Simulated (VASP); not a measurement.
Calculation: PBE GGA, VASP's PBE PAW potentials (set 64) (plane waves; VASP).

Input for VASP

INCAR:
```
SYSTEM = SiC
PREC = Accurate
ENCUT = 600
EDIFF = 1E-7
NELM = 100
ALGO = Normal
LREAL = .FALSE.
LASPH = .TRUE.
ISMEAR = 0
SIGMA = 0.05
GGA = PE
LWAVE = .FALSE.
LCHARG = .FALSE.
ISIF = 2
```

### KPOINTS
```
kpoints
0
Gamma
8 8 4
0 0 0
```

File POSCAR:
```
SiC
1.0
  1.5455750148  -2.6770142062   0.0000000000
  1.5455750148   2.6770142062   0.0000000000
  0.0000000000   0.0000000000   5.0758585172
Si C
2 2
Cartesian
  1.5455750148  -0.9673398533   2.5357821507
  1.5455750148   0.8923398534   5.0737114093
  1.5455750148  -0.8923398534   4.4435233105
  1.5455750148   0.8923398534   1.9055940519
```

POTCAR, in this order: Si C (PBE.64 set). Program: vasp_std.

Output

File OSZICAR:
```
       N       E                     dE             d eps       ncg     rms          rms(c)
DAV:   1     0.429303606907E+02    0.42930E+02   -0.81266E+03  1872   0.134E+03
DAV:   2    -0.302262360253E+02   -0.73157E+02   -0.66683E+02  2684   0.200E+02
DAV:   3    -0.336749579778E+02   -0.34487E+01   -0.34277E+01  2460   0.438E+01
DAV:   4    -0.337181124886E+02   -0.43155E-01   -0.43103E-01  2340   0.572E+00
DAV:   5    -0.337188950702E+02   -0.78258E-03   -0.78241E-03  2416   0.737E-01    0.123E+01
DAV:   6    -0.301620739730E+02    0.35568E+01   -0.10637E+01  2300   0.208E+01    0.545E+00
DAV:   7    -0.300774135895E+02    0.84660E-01   -0.90889E-01  2372   0.632E+00    0.241E+00
DAV:   8    -0.300618574166E+02    0.15556E-01   -0.47766E-02  2176   0.164E+00    0.544E-01
DAV:   9    -0.300611095780E+02    0.74784E-03   -0.66525E-03  2344   0.628E-01    0.132E-01
DAV:  10    -0.300613736388E+02   -0.26406E-03   -0.74357E-04  2236   0.198E-01    0.550E-02
DAV:  11    -0.300613891108E+02   -0.15472E-04   -0.11412E-04  2248   0.846E-02    0.130E-02
DAV:  12    -0.300613901097E+02   -0.99896E-06   -0.42479E-06  2352   0.170E-02    0.353E-03
DAV:  13    -0.300613905971E+02   -0.48740E-06   -0.36692E-07  2344   0.495E-03    0.186E-03
DAV:  14    -0.300613906374E+02   -0.40314E-07   -0.11358E-08  1444   0.100E-03
   1 F= -.30061391E+02 E0= -.30061391E+02  d E =-.183091E-13
```

### OUTCAR
```
------------------------ aborting loop because EDIFF is reached ----------------------------------------
  FORCE on cell =-STRESS in cart. coord.  units (eV):
  Direction    XX          YY          ZZ          XY          YZ          ZX
  --------------------------------------------------------------------------------------
  Total        0.5978560     -0.3952575     -0.0715234      0.0000000      0.3298171      0.0000000
  in kB       22.8048325    -15.0768443     -2.7282155      0.0000000     12.5806617      0.0000000
  external PRESSURE =       1.6665909 kB  Pullay stress =       0.0000000 kB
  volume of cell :       42.00
      direct lattice vectors                 reciprocal lattice vectors
     1.545575015 -2.677014206  0.000000000     0.323504194 -0.186775251  0.000000000
     1.545575015  2.677014206  0.000000000     0.323504194  0.186775251  0.000000000
     0.000000000  0.000000000  5.075858517     0.000000000  0.000000000  0.197011007
 POSITION                                       TOTAL-FORCE (eV/Angst)
 -----------------------------------------------------------------------------------
      1.54558     -0.96734      2.53578         0.000000      1.312238      0.092933
      1.54558      0.89234      5.07371         0.000000     -0.044841      0.011030
      1.54558     -0.89234      4.44352         0.000000     -0.161698     -0.016372
      1.54558      0.89234      1.90559         0.000000     -1.105699     -0.087592
 -----------------------------------------------------------------------------------
    total drift:                               -0.000000     -0.000040     -0.000121
  FREE ENERGIE OF THE ION-ELECTRON SYSTEM (eV)
  ---------------------------------------------------
  free  energy   TOTEN  =       -30.0613906374 eV

  energy  without entropy=      -30.0613906374  energy(sigma->0) =      -30.06139064
```
(Selected blocks of OUTCAR.)

File OUTCAR:
```
 val. band max:        8.2764983624   @ k =   0.0000   0.0000   0.0000

 cond. band min:      10.6089892267   @ k =   0.3750   0.3750   0.0000


 Fermi energy:         8.5137645793

 k-point     1 :       0.0000    0.0000    0.0000
  band No.  band energies     occupation
      1      -7.3636      2.00000
      2      -3.8609      2.00000
      3      -0.5246      2.00000
      4       6.6098      2.00000
      5       6.9202      2.00000
      6       7.9399      2.00000
      7       7.9501      2.00000
      8       8.2765      2.00000
      9      12.7478      0.00000
     10      14.1116      0.00000
     11      14.5394      0.00000
     12      14.8076      0.00000

 k-point     2 :       0.1250    0.0000    0.0000
  band No.  band energies     occupation
      1      -7.0958      2.00000
      2      -3.6336      2.00000
      3      -0.2807      2.00000
      4       5.3289      2.00000
      5       6.4136      2.00000
      6       7.0516      2.00000
      7       7.7525      2.00000
      8       8.0526      2.00000
      9      13.1834      0.00000
     10      14.3452      0.00000
     11      14.8523      0.00000
     12      15.1367      0.00000

 k-point     3 :      -0.1250    0.1250    0.0000
  band No.  band energies     occupation
      1      -7.0977      2.00000
      2      -3.6352      2.00000
      3      -0.2817      2.00000
      4       5.5206      2.00000
      5       6.2104      2.00000
      6       7.2445      2.00000
      7       7.7884      2.00000
      8       7.7953      2.00000
      9      13.1931      0.00000
     10      14.3475      0.00000
     11      14.7106      0.00000
     12      15.2957      0.00000

 k-point     4 :       0.2500    0.0000    0.0000
  band No.  band energies     occupation
      1      -6.3097      2.00000
      2      -3.0073      2.00000
      3       0.3793      2.00000
      4       2.9760      2.00000
      5       5.0451      2.00000
      6       5.6649      2.00000
...
```

The compound is SiC in the wurtzite structure, the rare 2H polytype. This cell was strained or had an atom moved on purpose.
